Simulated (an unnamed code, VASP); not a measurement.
# Si27C26 (V_C) in two plane-wave programs

Aim: how closely do two programs agree when they are given the same cell, functional and k mesh? The cell is taken from a series of runs on this material, whose earlier steps may have relaxed, scaled, displaced or heated it; both programs get it as it stands.

Program: the unnamed code. Level of theory: plane waves, with VASP 6.6.1 beside it; PBEsol. Results are calculated unless marked as measured.

### 1. The structure

The cell holds 53 atoms: 27 Si and 26 C. Its edges and angles: a = 9.242 Å, b = 9.242 Å, c = 9.242 Å, α = 60.0°, β = 60.0°, γ = 60.0°. It derives from SiC (SiC (F-43m)). Nearest the centre at fractional (0.417, 0.417, 0.417): Si23 at 1.25 Å, Si17 at 1.84 Å, Si15 at 1.84 Å, Si14 at 1.84 Å, C35 at 3.02 Å, C33 at 3.02 Å, C32 at 3.03 Å, C49 at 3.03 Å. The cell carries charge −2.

Coordinates:

```cif
data_structure
_symmetry_space_group_name_H-M 'P 1'
_symmetry_Int_Tables_number 1
_cell_length_a 9.2417
_cell_length_b 9.2417
_cell_length_c 9.2417
_cell_angle_alpha 60.000
_cell_angle_beta 60.000
_cell_angle_gamma 60.000
_cell_volume 558.13
loop_
_atom_site_label
_atom_site_type_symbol
_atom_site_fract_x
_atom_site_fract_y
_atom_site_fract_z
_atom_site_occupancy
Si1 Si 0.99910 0.99976 0.00050 1
Si2 Si 0.99303 0.00243 0.33540 1
Si3 Si 0.99920 0.99967 0.66678 1
Si4 Si 0.99289 0.33462 0.00324 1
Si5 Si 0.99286 0.33460 0.33544 1
Si6 Si 0.00614 0.33242 0.66376 1
Si7 Si 0.99920 0.66597 0.00044 1
Si8 Si 0.00623 0.66296 0.33310 1
Si9 Si 0.00637 0.66284 0.66369 1
Si10 Si 0.33071 0.00001 0.00068 1
Si11 Si 0.33063 0.00003 0.33497 1
Si12 Si 0.33588 0.99809 0.66606 1
Si13 Si 0.33052 0.33420 0.00081 1
Si14 Si 0.35404 0.32574 0.32656 1
Si15 Si 0.35467 0.32498 0.65986 1
Si16 Si 0.33590 0.66540 0.99867 1
Si17 Si 0.35463 0.65916 0.32569 1
Si18 Si 0.33593 0.66527 0.66600 1
Si19 Si 0.66494 0.99990 0.00068 1
Si20 Si 0.66705 0.99829 0.33556 1
Si21 Si 0.66728 0.99800 0.66530 1
Si22 Si 0.66695 0.33491 0.99894 1
Si23 Si 0.58170 0.36126 0.36213 1
Si24 Si 0.66700 0.33468 0.66533 1
Si25 Si 0.66719 0.66466 0.99868 1
Si26 Si 0.66698 0.66459 0.33540 1
Si27 Si 0.67166 0.66434 0.66492 1
C28 C 0.08001 0.08400 0.08480 1
C29 C 0.08003 0.08407 0.41738 1
C30 C 0.08487 0.08150 0.74991 1
C31 C 0.07990 0.41657 0.08493 1
C32 C 0.09160 0.41350 0.41430 1
C33 C 0.09201 0.41330 0.74654 1
C34 C 0.08489 0.74916 0.08222 1
C35 C 0.09208 0.74565 0.41411 1
C36 C 0.08498 0.74906 0.74983 1
C37 C 0.41411 0.08357 0.08438 1
C38 C 0.41720 0.07611 0.41723 1
C39 C 0.41736 0.07584 0.75591 1
C40 C 0.41708 0.41654 0.07689 1
C41 C 0.41719 0.41616 0.75582 1
C42 C 0.41731 0.75522 0.07652 1
C43 C 0.41722 0.75505 0.41690 1
C44 C 0.42031 0.74815 0.74874 1
C45 C 0.74904 0.08296 0.08362 1
C46 C 0.74231 0.08418 0.41992 1
C47 C 0.74915 0.08275 0.75069 1
C48 C 0.74217 0.41933 0.08472 1
C49 C 0.74196 0.41907 0.41983 1
C50 C 0.75508 0.41428 0.74827 1
C51 C 0.74914 0.74989 0.08349 1
C52 C 0.75518 0.74762 0.41486 1
C53 C 0.75542 0.74752 0.74814 1
```

### 2. The unnamed code: single point, PBEsol, pair 1

The unnamed code runs on its default PAW (the set named soft_2) files.

With cell and atoms fixed, the geometry can't cause a difference; cores, projectors, grids and the points listed under the comparison can.

Input file input.yaml:

```yaml
crystal:
  checkpoint: "../qm2.relax.run"
  host: checkpoint
total_charge: -2
basis:
  ecutwfc: 420
  xc_grid: 2
hamiltonian:
  xc: pbesol
kpoints:
  mp_grid: { grid: [2, 2, 2], shift: [0.5, 0.5, 0.5] }
scf:
  occupations: { method: fermi_dirac, width: 0.01 }
  max_iter: 100
output:
  forces: true
  eigenvalues: true
  charged_corrections:
    epsilon: 7.01
    static_epsilon: 10.34
    defect_position: [0.416667, 0.416667, 0.416667]
checkpoint:
  write: "../qm2.pbesol.run"
  compress: false
  write_wavefunctions: false
  write_every: 100000
```

Run with:

```sh
$ dft run input.yaml --threads 4 --pin off --max-ram 7536MiB --backend cpu --events-out ev --progress --plain --runs-dir out
```

Numbers of over 12 decimals in the logs are rounded to 6 here.

The program printed:

```text
crystal.checkpoint: the structure is that of <dir>, a `relax` run, at its step 13: its result, under r2scan at a charge of -2 e; 53 atoms read, 0 with a starting moment; this deck's functional is pbesol; no density is read with it (checkpoint.read); crystal.structure_sha256 for this input is
Engine: dft, aarch64-unknown-linux-gnu
Pseudopotentials: kind: paw
Pseudopotential: Si, paw, valence charge 4, recommended cutoff 420 eV (normal), Si.paw
Pseudopotential: C, paw, valence charge 4, recommended cutoff 420 eV (normal), C.paw
Functional definition: PBEsol
  exchange = pbesol_x
  correlation = pbesol_c
Crystal: 53 atoms, lattice volume = 558.130 Å³
Basis set: ecut = 420 eV, 10969 PW (Γ), exchange–correlation on 128×128×128 points (8 copies of the dense FFT grid, shifted against one another)
Bands: 160, of which v1, the nominal top of the filled ones, is band 107 counted from 1 (106 counted from 0)
Symmetry: 1 space group operations
Space group: P1 (ITA 1), of the structure as read, at distance tolerance 8.2e-5 Å
k-points: 4 of 8 (time reversal used)
Non-local potential: Si, projectors of the file, l = 0: 2, l = 1: 2, l = 2: 2
Non-local potential: C, projectors of the file, l = 0: 2, l = 1: 2, l = 2: 1
PAW form: soft (Blöchl's): semilocal exchange-correlation on the pseudo side does not see the compensation charge
PAW frozen core: Si, regenerated for the run's functional, and the local potential with it (the file was generated under x = pbe(κ = 0.804, μ = 0.219515), c = pbe(β = 0.066725))
PAW frozen core: C, regenerated for the run's functional, and the local potential with it (the file was generated under x = pbe(κ = 0.804, μ = 0.219515), c = pbe(β = 0.066725))
PAW one-centre angular grid: Si, 110 points (default); XC on 64 Gauss nodes
PAW one-centre angular grid: C, 110 points (default); XC on 64 Gauss nodes
Initial density: superposition of atomic densities (neutral atoms scaled as one to the charged cell's electrons: chi_scale 0, normalization atom), corrected by the library's trained network
Initial wavefunctions: pseudopotential atomic-orbital guess
Functional: x = pbesol(κ = 0.804, μ = 0.123457), c = pbesol(β = 0.046)
SCF iter   1: F=—  HF=-23182.560977 eV  |F-HF|=—  |Δ(HF+E_count)|=         —  Δρ=1.56e-2  dr2=2.88e0  ethr=1.77e-3  ⟨swp⟩=6.0  Hψ=2932  notcnv=0  defer=88
preconditioner: auto → Resta (q_TF=auto, 2.325 Å⁻¹)  ε∞=4.9  [insulator: Δε(μ)=0.314 eV  Ē_g=11.590 eV  σ=0.010 eV  W_gap=1.00  n_scr=112 (ndim 8)  ℏωp=23.0 eV  f_vac=0.000  D(μ)=0.00/eV (n_scr^D=0)  ε∞_Penn≈4.9]
SCF iter   2: F=—  HF=-23181.843782 eV  |F-HF|=—  |Δ(HF+E_count)|=   7.17e-1  Δρ=5.01e-3  dr2=2.90e-1  ethr=1.35e-3  ⟨swp⟩=3.0  Hψ=1084  notcnv=0  defer=183
SCF iter   3: F=—  HF=-23181.767542 eV  |F-HF|=—  |Δ(HF+E_count)|=   7.62e-2  Δρ=1.87e-3  dr2=2.27e-2  ethr=1.35e-4  ⟨swp⟩=2.2  Hψ=712  notcnv=0  defer=184
SCF iter   4: F=—  HF=-23181.762129 eV  |F-HF|=—  |Δ(HF+E_count)|=   5.41e-3  Δρ=3.60e-4  dr2=8.03e-4  ethr=1.06e-5  ⟨swp⟩=3.0  Hψ=948  notcnv=0  defer=40
automatic band count: iteration 4 solves 124 bands in place of 160: the levels show a gap, and the empty bands left out lie too high to hold charge; the band table lists the bands solved (type scf.n_extra_bands for more)
SCF iter   5: F=—  HF=-23181.762089 eV  |F-HF|=—  |Δ(HF+E_count)|=   3.98e-5  Δρ=1.23e-4  dr2=1.20e-4  ethr=3.75e-7  ⟨swp⟩=2.0  Hψ=838  notcnv=0  defer=40
SCF iter   6: F=—  HF=-23181.762055 eV  |F-HF|=—  |Δ(HF+E_count)|=   3.37e-5  Δρ=5.23e-5  dr2=2.61e-5  ethr=5.59e-8  ⟨swp⟩=2.0  Hψ=858  notcnv=0  defer=40
SCF iter   7: F=—  HF=-23181.762315 eV  |F-HF|=—  |Δ(HF+E_count)|=   2.59e-4  Δρ=1.39e-5  dr2=1.88e-6  ethr=1.22e-8  ⟨swp⟩=2.0  Hψ=693  notcnv=0  defer=40
SCF iter   8: F=—  HF=-23181.762315 eV  |F-HF|=—  |Δ(HF+E_count)|=   9.86e-8  Δρ=5.11e-6  dr2=1.98e-7  ethr=8.81e-10  ⟨swp⟩=2.0  Hψ=744  notcnv=0  defer=40
SCF iter   9: F=-23181.762315 eV  HF=-23181.762315 eV  |F-HF|=1.35e-8  |Δ(HF+E_count)|=   1.09e-8  Δρ=1.63e-6  dr2=2.50e-8  ethr=4.67e-11  ⟨swp⟩=11.5  Hψ=2044  notcnv=0
SCF 1 converged in 9 iterations: F = -23181.762315 eV  dr2 = 2.50e-8
  greatest PAW one-centre occupation: 0.649 electrons in one spin orbital (limit 2), on the C atom at site 32 (counted from 0), in its partial waves of l = 0
SCF converged after 9 iterations
Free energy (F): -23181.762315 eV
Harris-Foulkes:  -23181.762315 eV  (|F-HF|=1.35e-8)
Internal energy: -23181.759335 eV  (E = F + TS)
E sigma→0 (E₀):  -23181.760825 eV
Entropy (-TS):   -0.002980 eV (-0.056 meV/atom)
Fermi energy:    10.985998 eV
--- Per-component energies (eV) ---
  E_band       = 743.975736
  E_kinetic    = 3584.079051
  E_local      = -2774.839499  (includes V_loc(G=0)·N_el)
  E_nonlocal   = 1384.354131
  E_hartree    = 852.092777
  E_xc         = -2793.887186
  E_vxc        = -2909.334546  (∫ρ·V_xc dr)
  E_paw        = -15952.068729  (= ΣΔE_a)
  E_vpaw       = -244.468660  (= ΣTr[D̂ρ^β])
  E_aug_tail   = 0.000376  (compensation charges beyond the density's cutoff)
  E_ewald      = -7482.891006
  E_core_change = 1.400751  (= ΣΔE_core)
  E_smearing   = -0.002980  (= −TS)
  E_closure    = -0.000000  (closes the sum)
  E_deformation_potential = -35.742846  (in the stress; not in F)
  Σ components = -23181.762315   (vs F -23181.762315, Δ=0.00e0)
--- Forces (eV/Å), atoms counted from 1 ---
  atom   1  Si    -0.01871643    -0.00408438    -0.00538806
  atom   2  C      0.01018760     0.00223558     0.00596869
  atom   3  Si    -0.01768021     0.03143456    -0.02172368
  atom   4  C     -0.00739770    -0.02249224     0.01164618
  atom   5  Si    -0.00316126     0.01309704    -0.00026217
  atom   6  C      0.00189011     0.00425677     0.00810787
  atom   7  Si    -0.01183613    -0.01779679     0.03268513
  atom   8  C     -0.01224461     0.01214199    -0.01393383
  atom   9  Si     0.02450483     0.02769934     0.02919094
  atom  10  C     -0.08330748     0.01267203     0.01292374
  atom  11  Si    -0.01370976    -0.01019686    -0.01018385
  atom  12  C     -0.03630341     0.08988197     0.02815840
  atom  13  Si    -0.00183352    -0.00196007     0.01146421
  atom  14  C     -0.00107442     0.00429370     0.00637195
  atom  15  Si    -0.00602135    -0.00713729    -0.00956031
  atom  16  C     -0.02921593     0.01890087     0.09255373
  atom  17  Si     0.01731659    -0.00721039     0.00160259
  atom  18  C     -0.00477169     0.00660122     0.00343037
  atom  19  Si     0.09701629    -0.00590560    -0.01315711
  atom  20  C     -0.00464478    -0.00012744     0.00745586
  atom  21  Si     0.02187276    -0.09647225    -0.01340600
  atom  22  C      0.06108213     0.04781798     0.03684486
  atom  23  Si    -0.00295887    -0.01672952    -0.02307858
  atom  24  C     -0.03018707    -0.04381142     0.04334268
[...]
atom  46  Si     0.00295838     0.04571122    -0.02440166
  atom  47  C     -0.00158919     0.00672825    -0.00263978
  atom  48  Si     0.01590676    -0.00175990     0.05776271
  atom  49  C      0.00681017    -0.00054528    -0.02899337
  atom  50  Si     0.00054515    -0.01733466     0.05051795
  atom  51  C      0.00129722    -0.00266246    -0.00149347
  atom  52  Si     0.00132747    -0.00302208    -0.00434710
  atom  53  C      0.00718719     0.00315683    -0.00397432
  max |Σ_I F_I| component: 2.82e-5 eV/Å
--- Charged-cell corrections in eV (Makov–Payne, q = -2.000 e, ε = 7.010 of the electrons, 10.340 with the ions) ---
  F (periodic)     = -23181.762315  (uncorrected; the corrections below are reported, never added to it)
  E_corr1          = +1.441202  (monopole, q²α_M/2εL)
  F Makov-Payne    = n/a  (the rows are of the electrons' constant alone; dft place-levels tells what screens the charge)
  no potential alignment in this run, which stands beside a crystal: run the host's input off dft write-host-input, and read the two finished runs by dft place-levels (neither reads a slab, a wire or a sheet, whose cell leaves a vacuum)
--- Band table (eV) ---
  k-point 0: bands = [... 103 lower, 9.0363, 9.0576, 10.4801, 10.9626, 11.6063, 11.6068, 11.7459, 12.1635, ... 13 higher]
  k-point 1: bands = [... 103 lower, 8.7863, 8.9577, 10.1422, 10.5908, 11.0953, 11.8126, 12.2960, 12.4712, ... 13 higher]
  k-point 2: bands = [... 103 lower, 8.7862, 8.9576, 10.1415, 10.5906, 11.0955, 11.8130, 12.2963, 12.4712, ... 13 higher]
  k-point 3: bands = [... 103 lower, 8.7569, 9.1544, 10.3680, 10.6820, 11.0094, 11.4499, 12.2835, 12.4329, ... 13 higher]
```

It took 20 s on 4 threads of Arm Neoverse V1, shared host; peak memory 1.8 GiB.

In the SCF lines HF is the Harris–Foulkes energy and dr2 the Hartree energy of the density residual, in eV; the loop may stop once dr2 is under the threshold and the program's other checks hold. Hψ counts applications of the Hamiltonian.

### 3. VASP: single point, PBEsol, pair 1

The same cell, functional, mesh and smearing now go to VASP, with its own data sets.

Lines of VASP's logs that name or quote its potential files are left out.

Input file INCAR:

```
SYSTEM = Si27C26
PREC = Accurate
ENCUT = 520
EDIFF = 1E-06
NELM = 120
ISMEAR = -1
SIGMA = 0.01
LREAL = Auto
ALGO = Normal
GGA = PS
NELECT = 214
NBANDS = 144
LORBIT = 11
LWAVE = .FALSE.
LCHARG = .FALSE.
ISIF = 2
ISYM = 0
LASPH = .TRUE.
GGA_COMPAT = .FALSE.
KPAR = 4
```

Input file POSCAR:

```
Si27C26
1.0
    0.0000000000      6.5348422423      6.5348422423
    6.5348422423      0.0000000000      6.5348422423
    6.5348422423      6.5348422423      0.0000000000
Si C
27 26
Direct
    0.9991039953      0.9997565388      0.0004982100
    0.9930329046      0.0024341890      0.3353979452
    0.9991955736      0.9996681920      0.6667785681
    0.9928945512      0.3346159079      0.0032403874
    0.9928607327      0.3346040213      0.3354362736
    0.0061413799      0.3324200380      0.6637637950
    0.9991968958      0.6659748140      0.0004426159
    0.0062342839      0.6629570963      0.3330975658
    0.0063744692      0.6628382596      0.6636853024
    0.3307117946      0.0000115562      0.0006792069
    0.3306250335      0.0000271745      0.3349694709
    0.3358830964      0.9980863554      0.6660556544
    0.3305175999      0.3342027529      0.0008130989
    0.3540414682      0.3257396257      0.3265641216
    0.3546652327      0.3249813280      0.6598587439
    0.3359008033      0.6654032849      0.9986675833
    0.3546304368      0.6591564480      0.3256857540
    0.3359270432      0.6652694392      0.6660031196
    0.6649446283      0.9999047286      0.0006816255
    0.6670529699      0.9982892821      0.3355603052
    0.6672823414      0.9980020651      0.6652985055
    0.6669463359      0.3349127957      0.9989389251
    0.5816998019      0.3612635749      0.3621319617
    0.6670004518      0.3346810537      0.6653262039
    0.6671913348      0.6646593473      0.9986814683
    0.6669833552      0.6645855733      0.3354043637
    0.6716608021      0.6643380096      0.6649237605
    0.0800075748      0.0839993914      0.0847950790
    0.0800308968      0.0840725744      0.4173822919
    0.0848749763      0.0814989341      0.7499148966
    0.0798977568      0.4165654325      0.0849286060
    0.0915971334      0.4134986661      0.4143013469
    0.0920084434      0.4133014694      0.7465387902
    0.0848883847      0.7491611057      0.0822187197
    0.0920820943      0.7456456375      0.4141142152
    0.0849770655      0.7490616000      0.7498268084
    0.4141051292      0.0835688057      0.0843763061
    0.4172029467      0.0761124107      0.4172276528
    0.4173626815      0.0758411613      0.7559114489
    0.4170842283      0.4165423932      0.0768911219
    0.4171913278      0.4161571165      0.7558214743
    0.4173093100      0.7552247215      0.0765165713
    0.4172209106      0.7550491124      0.4168963206
    0.4203064144      0.7481521788      0.7487383216
    0.7490397484      0.0829589690      0.0836244451
    0.7423129903      0.0841750797      0.4199238345
    0.7491525910      0.0827470992      0.7506868534
    0.7421725311      0.4193287620      0.0847220200
    0.7419573836      0.4190716537      0.4198340384
    0.7550760656      0.4142819437      0.7482728797
    0.7491439144      0.7498941312      0.0834910031
    0.7551808524      0.7476162302      0.4148591777
    0.7554170730      0.7475239852      0.7481401083
```

Input file KPOINTS:

```
Points of the shifted mesh
8
Reciprocal
 0.2500000000  0.2500000000  0.2500000000 1
 0.2500000000  0.2500000000  0.7500000000 1
 0.2500000000  0.7500000000  0.2500000000 1
 0.2500000000  0.7500000000  0.7500000000 1
 0.7500000000  0.2500000000  0.2500000000 1
 0.7500000000  0.2500000000  0.7500000000 1
 0.7500000000  0.7500000000  0.2500000000 1
 0.7500000000  0.7500000000  0.7500000000 1
```

The projector-augmented-wave data sets are Si and C (PBE family, release 64).

Run with:

```sh
$ mpirun -np 8 vasp_std
```

The program printed:

```text
[banner, memory and clock lines left out]
running    8 mpi-ranks, on    1 nodes
[...]
|                                                                             |
|           W    W    AA    RRRRR   N    N  II  N    N   GGGG   !!!           |
|           W    W   A  A   R    R  NN   N  II  NN   N  G    G  !!!           |
|           W    W  A    A  R    R  N N  N  II  N N  N  G       !!!           |
|           W WW W  AAAAAA  RRRRR   N  N N  II  N  N N  G  GGG   !            |
|           WW  WW  A    A  R   R   N   NN  II  N   NN  G    G                |
|           W    W  A    A  R    R  N    N  II  N    N   GGGG   !!!           |
|                                                                             |
|     For optimal performance we recommend to set                             |
|       NCORE = 2 up to number-of-cores-per-socket                            |
|     NCORE specifies how many cores store one orbital (NPAR=cpu/NCORE).      |
|     This setting can greatly improve the performance of VASP for DFT.       |
[...]
DAV:   5    -0.443512801252E+03   -0.38786E-01   -0.38742E-01  2784   0.146E+00BRMIX: very serious problems
 the old and the new charge density differ
 old charge density:   212.00000 new  214.00000
BRMIX: very serious problems
 the old and the new charge density differ
 old charge density:   212.00000 new  214.00000
BRMIX: very serious problems
 the old and the new charge density differ
 old charge density:   212.00000 new  214.00000
BRMIX: very serious problems
 the old and the new charge density differ
 old charge density:   212.00000 new  214.00000
    0.446E+01
DAV:   6    -0.397887742459E+03    0.45625E+02   -0.14858E+02  2664   0.227E+01    0.203E+01
DAV:   7    -0.396526461496E+03    0.13613E+01   -0.13388E+01  2848   0.723E+00    0.866E+00
DAV:   8    -0.396177748733E+03    0.34871E+00   -0.87371E-01  2624   0.201E+00    0.267E+00
DAV:   9    -0.396137578868E+03    0.40170E-01   -0.11324E-01  2776   0.813E-01    0.422E-01
[...]
DAV:  13    -0.396138217745E+03   -0.11452E-04   -0.12377E-04  2720   0.281E-02    0.199E-02
DAV:  14    -0.396138216576E+03    0.11685E-05   -0.16718E-05  2720   0.106E-02    0.739E-03
DAV:  15    -0.396138217521E+03   -0.94492E-06   -0.41015E-06  2304   0.485E-03
   1 F= -.39613822E+03 E0= -.39613659E+03  d E =-.326190E-02
```

Parts of OUTCAR (step 3):

```text
  Total       21.5409100     22.0933587     22.0874209      9.3197085    -10.5273336      9.3116865
  in kB       61.8357040     63.4215726     63.4045275     26.7533144    -30.2199435     26.7302863
  external PRESSURE =      62.8872680 kB  Pullay stress =       0.0000000 kB

 POSITION                                       TOTAL-FORCE (eV/Angst)
 -----------------------------------------------------------------------------------
      6.53651      6.53224     13.06224        -0.019862     -0.006132     -0.007936
      2.20768      8.68109      6.50522        -0.018434      0.034081     -0.015294
     10.88997     10.88688     13.06226        -0.003410      0.015896      0.001209
      2.20784      6.50958      8.67507        -0.013411     -0.011545      0.036279
      4.37861      8.68021      8.67477         0.024472      0.031216      0.034279
      6.50990      4.37772      2.21245        -0.014513     -0.009065     -0.011935
      4.35493      6.53249     10.88163        -0.001577     -0.000979      0.014557
      6.50906      2.21748      4.37306        -0.007319     -0.009047     -0.007329
      8.66862      4.37873      4.37320         0.021071     -0.004121      0.004522
      0.00451      2.16559      2.16122         0.106254     -0.004385     -0.011715
      2.18915      4.34956      2.16076         0.021830     -0.100623     -0.012994
     10.87491      6.54751      8.71728        -0.004526     -0.018915     -0.025098
      2.18928      2.16519      4.34384         0.028122     -0.006026     -0.096596
      4.26270      4.44765      4.44226         0.133664     -0.106989     -0.095019
[...]
-----------------------------------------------------------------------------------
    total drift:                               -0.005209      0.015692     -0.006145

  FREE ENERGIE OF THE ION-ELECTRON SYSTEM (eV)
  ---------------------------------------------------
  free  energy   TOTEN  =      -396.1382175214 eV

  energy  without entropy=     -396.1349556184  energy(sigma->0) =     -396.13658657

[... 1 further part left out ...]
```

The run ends at a pressure of 6.29 GPa, with forces up to 0.61 eV/Å.

[end of part 1 of 2]

[Lines on the potential files, build, host, timing and source positions are cut from VASP's logs without a mark.]

[Logs are printed without paths, hosts, clocks, repeated set-up lines and the standing remarks that a program may print on its own settings, such as how far it seeks lower states.]

[Hosts, paths, dates, database ids (printed as entryN), source tags and the programs' standing remarks are cut or masked in the printed files.]

[VASP runs that did not converge can be left out without a line of their own.]
